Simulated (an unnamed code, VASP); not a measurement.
# ZrS2: VASP beside the unnamed code, part 2 of 2

Wanted: the spread between two codes on one cell, functional and k mesh. Of the first pair: The structure shown is the start of the unnamed-code relaxation below; VASP solves that cell, so the two are compared at the walk's first step.

VASP 6.6.1 and the unnamed code.

So far: Set-up; the unnamed code: relaxation, r2SCAN with D3(BJ); VASP: single point, r2SCAN with D3(BJ), start cell, pair 1.

**3. VASP: single point, r2SCAN with D3(BJ), start cell, pair 1 (continued)**

Level of this step: r2SCAN with D3(BJ); plane waves and PAW (S, Zr_sv) (VASP).

Numbers of over 12 decimals in the logs are rounded to 6 here.

Parts of OUTCAR (step 3):

```text
ion  position               nearest neighbor table
   1  0.333  0.667  0.000-   3 2.53   3 2.53   3 2.53
   2  0.667  0.333  0.497-   3 2.53   3 2.53   3 2.53
   3  0.000  0.000  0.249-   2 2.53   1 2.53   2 2.53   1 2.53   2 2.53   1 2.53

  LATTYP: Found a hexagonal cell.
 ALAT       =     3.6000000000
 C/A-ratio  =     1.6194444444

 Subroutine GETGRP returns: Found 12 space group operations
 (whereof  6 operations were pure point group operations)

The static configuration has the point symmetry C_3v.
 The point group associated with its full space group is D_3d.

 Found     35 irreducible k-points:

   k-points           NKPTS =     35   k-points in BZ     NKDIM =     35   number of bands    NBANDS=     18

   dimension x,y,z NGX =    28 NGY =   28 NGZ =   40
   dimension x,y,z NGXF=    56 NGYF=   56 NGZF=   80

   ENCUT  =  440.0 eV  32.34 Ry    5.69 a.u.   6.16  6.16  9.97*2*pi/ulx,y,z

   NELECT =      24.0000    total number of electrons

 k-points in reciprocal lattice and weights: Automatic mesh
   0.00000000  0.00000000  0.00000000       0.004
   0.12500000  0.00000000  0.00000000       0.023
   0.25000000  0.00000000  0.00000000       0.023
   0.37500000  0.00000000  0.00000000       0.023
   0.50000000  0.00000000  0.00000000       0.012
   0.12500000  0.12500000  0.00000000       0.023
   0.25000000  0.12500000  0.00000000       0.047
   0.37500000  0.12500000  0.00000000       0.047
   0.25000000  0.25000000  0.00000000       0.023
[...]
0.25000000  0.25000000  0.50000000       0.023
   0.37500000  0.25000000  0.50000000       0.023

 average (electrostatic) potential at core
       1 -88.4026       2 -88.4026       3 -84.1503

 E-fermi :   5.4210

 k-point     1 :       0.0000    0.0000    0.0000
  band No.  band energies     occupation
    ...
      8       1.8928      2.00000
      9       1.8928      2.00000
     10       4.7887      2.00000
     11       4.7887      2.00000
     12       4.8666      2.00000
     13       6.7739      0.00000
     14       6.7739      0.00000
     15       7.5299      0.00000
     16      10.2033      0.00000
     17      10.2033      0.00000
    ...

 k-point     2 :       0.1250    0.0000    0.0000
  band No.  band energies     occupation
    ...
      8       1.7278      2.00000
      9       1.9913      2.00000
     10       3.8017      2.00000
     11       4.3665      2.00000
     12       4.8689      2.00000
     13       6.8430      0.00000
     14       7.2787      0.00000
     15       7.7175      0.00000
     16       9.9022      0.00000
     17      10.1764      0.00000
    ...

 k-point     3 :       0.2500    0.0000    0.0000
  band No.  band energies     occupation
    ...
      8       1.5789      2.00000
      9       2.1745      2.00000
     10       2.2046      2.00000
     11       3.8103      2.00000
     12       4.3662      2.00000
     13       6.5827      0.00000
     14       7.9964      0.00000
     15       8.2705      0.00000
     16      10.3453      0.00000
     17      10.4047      0.00000
    ...

 Edisp (eV)   -0.51824

  Total       1.90765     1.90765     0.88775     0.00000     0.00000     0.00000
  in kB      46.70960    46.70959    21.73695     0.00000     0.00000     0.00000
  external pressure =       38.39 kB  Pullay stress =        0.00 kB

  energy-cutoff  :      440.00
  volume of cell :       65.43
      direct lattice vectors                 reciprocal lattice vectors
     3.600000000  0.000000000  0.000000000     0.277777778  0.160375098  0.000000000
    -1.800000000  3.117691000  0.000000000     0.000000000  0.320750196  0.000000000
     0.000000000  0.000000000  5.830000000     0.000000000  0.000000000  0.171526587

 POSITION                                       TOTAL-FORCE (eV/Angst)
 -----------------------------------------------------------------------------------
      0.00000      2.07846      0.00000        -0.000000     -0.000000     -0.284999
      1.80000      1.03923      2.90000         0.000000     -0.000000      0.284999
      0.00000      0.00000      1.45000         0.000000      0.000000      0.000000
 -----------------------------------------------------------------------------------
    total drift:                               -0.000000      0.000000      0.000015

  FREE ENERGIE OF THE ION-ELECTRON SYSTEM (eV)
  ---------------------------------------------------
  free  energy   TOTEN  =       -44.6113550392 eV

  energy  without entropy=      -44.6113550392  energy(sigma->0) =      -44.61135504

 total charge
# of ion       s       p       d       tot
------------------------------------------
    1        1.336   2.460   0.000   3.796
    2        1.336   2.460   0.000   3.796
    3        2.172   6.034   1.429   9.635
--------------------------------------------------
tot          4.844  10.955   1.429  17.228

[... 3 further parts left out ...]
```

The gap is read on the k-mesh alone, so it is an upper bound where the band edges lie off the mesh. The PAW data sets were made with PBE, which is usual practice but a small mismatch for other functionals.

**4. Differences**

Known differences besides the potentials themselves: VASP keeps PBE cores, the unnamed code makes them for the functional; fixed occupations in the unnamed code, narrow Gaussian smearing in VASP; the cutoff is 500 eV in the unnamed code and 440 eV in VASP. Total energies have different zeros and are not compared.

Forces (eV/Å; atoms numbered as in POSCAR):

```csv
atom,"unnamed code x, y, z","VASP x, y, z"
S1,"0.000, 0.000, -0.283","0.000, 0.000, -0.285"
S2,"0.000, 0.000, 0.283","0.000, 0.000, 0.285"
Zr3,"0.000, 0.000, 0.000","0.000, 0.000, 0.000"
```

The forces differ by 0.9 meV/Å r.m.s., which is 0.7 % of the r.m.s. force of 0.134 eV/Å (both taken over all components).

**5. The unnamed code: relaxation, r2SCAN with D3(BJ)**

This run makes the geometry at which the two programs are then compared. The cell compared in this pair holds 66.14 Å³, against 65.43 Å³ for the pair before.

The structure compared here is the end of the unnamed-code relaxation.

This is the run of step 2 again, met here at its other cell.

**6. VASP: single point, r2SCAN with D3(BJ), cell relaxed in part, pair 2**

The same cell, functional and mesh now go to VASP, with its own data sets.

Contents of INCAR:

```
SYSTEM = ZrS2
PREC = Accurate
ENCUT = 550
EDIFF = 1E-06
NELM = 120
ISMEAR = 0
SIGMA = 0.01
LREAL = .FALSE.
ALGO = Normal
METAGGA = R2SCAN
IVDW = 12
VDW_S6 = 1
VDW_S8 = 0.78981345
VDW_A1 = 0.49484001
VDW_A2 = 5.73083694
LASPH = .TRUE.
NBANDS = 18
LORBIT = 11
LWAVE = .FALSE.
LCHARG = .FALSE.
ISIF = 2
GGA_COMPAT = .FALSE.
EFERMI = MIDGAP
LMIXTAU = .TRUE.
KPAR = 2
```

Contents of POSCAR:

```
ZrS2
1.0
    3.6000000000      0.0000000000      0.0000000000
   -1.8000000000      3.1176914536      0.0000000000
    0.0000000000      0.0000000000      5.8927877766
S Zr
2 1
Direct
    0.3333333333      0.6666666667      0.9987320045
    0.6666666667      0.3333333333      0.4986950967
    0.0000000000      0.0000000000      0.2487135506
```

Contents of KPOINTS:

```
Automatic mesh
0
Gamma
8 8 4
0 0 0
```

PAW data sets: S and Zr_sv (PBE family, release 64).

Launch:

```
$ mpirun -np 2 vasp_std
```

Output:

```text
[banner, memory and clock lines left out]
running    2 mpi-ranks, on    1 nodes
[...]
[... a notice as in an earlier step ...]

 LDA part: xc-table for (None), standard interpolation
 POSCAR, INCAR and KPOINTS ok, starting setup
[...]
entering main loop
       N       E                     dE             d eps       ncg     rms          rms(c)
DAV:   1     0.149581337221E+03    0.14958E+03   -0.12829E+04  1260   0.131E+03
DAV:   2    -0.409019154778E+02   -0.19048E+03   -0.18682E+03  1630   0.318E+02
DAV:   3    -0.537043479690E+02   -0.12802E+02   -0.12746E+02  2182   0.679E+01
DAV:   4    -0.541613839380E+02   -0.45704E+00   -0.45578E+00  1830   0.117E+01
[...]
DAV:  19    -0.441047206236E+02    0.18803E-05   -0.14731E-06  1018   0.142E-02    0.534E-03
DAV:  20    -0.441046994782E+02    0.21145E-04   -0.22930E-06  1070   0.160E-02    0.181E-03
DAV:  21    -0.441046987655E+02    0.71272E-06   -0.18140E-07   710   0.414E-03
   1 F= -.44617250E+02 E0= -.44617250E+02  d E =0.000000E+00
```

From OUTCAR (step 6):

```text
 Edisp (eV)   -0.51255

  Total       1.42768     1.42768    -0.00760    -0.00000     0.00000     0.00000
  in kB      34.58478    34.58478    -0.18414    -0.00000     0.00000     0.00000
  external pressure =       23.00 kB  Pullay stress =        0.00 kB

 POSITION                                       TOTAL-FORCE (eV/Angst)
 -----------------------------------------------------------------------------------
     -0.00000      2.07846      5.88532         0.000000     -0.000000     -0.001965
      1.80000      1.03923      2.93870        -0.000000     -0.000000      0.001965
      0.00000      0.00000      1.46562        -0.000000      0.000000      0.000000
 -----------------------------------------------------------------------------------
    total drift:                                0.000000      0.000000     -0.000026

  FREE ENERGIE OF THE ION-ELECTRON SYSTEM (eV)
  ---------------------------------------------------
  free  energy   TOTEN  =       -44.6172495772 eV

  energy  without entropy=      -44.6172495772  energy(sigma->0) =      -44.61724958

[... 1 part as in an earlier step ...]

[... 2 further parts left out ...]
[key lines of the parts left out:]
E-fermi :   5.2667
```

The run ends at a pressure of 2.30 GPa, with forces up to 0.0020 eV/Å.

**7. Side by side**

What differs besides the data sets and the points named for the pairs above, as far as they apply: the cutoff is 500 eV in the unnamed code and 550 eV in VASP; the unnamed code's pressure holds a Pulay correction, VASP's none. Total energies have different zeros and are not compared.

Both answers:

```csv
quantity,unnamed code,VASP,difference
pressure (GPa),2.34,2.30,+0.04
gap on the k mesh (eV),1.085,1.089,-0.004
```

A gap on the mesh is an upper bound, since the band edges may lie between its points.

**8. Summary of results**

- r.m.s. force difference (single point, r2SCAN with D3(BJ), start cell, pair 1): 0.91 meV/Å
- difference in gap on the k mesh (single point, r2SCAN with D3(BJ), cell relaxed in part, pair 2): -0.0042 eV

In words: The r.m.s. force difference is 0.91 meV/Å (single point, r2SCAN with D3(BJ), start cell, pair 1), within the 12 meV/Å picked in this series as the mark of a large difference. Such differences can come from data sets, numerical settings and the points named under the comparisons, not from the functional's error against experiment.

[Lines on the potential files, build, host, timing and source positions are cut from VASP's logs without a mark.]

[Logs are printed without paths, hosts, clocks, repeated set-up lines and the standing remarks that a program may print on its own settings, such as how far it seeks lower states.]

[Hosts, paths, dates, database ids (printed as entryN), source tags and the programs' standing remarks are cut or masked in the printed files.]

[VASP runs that did not converge can be left out without a line of their own.]
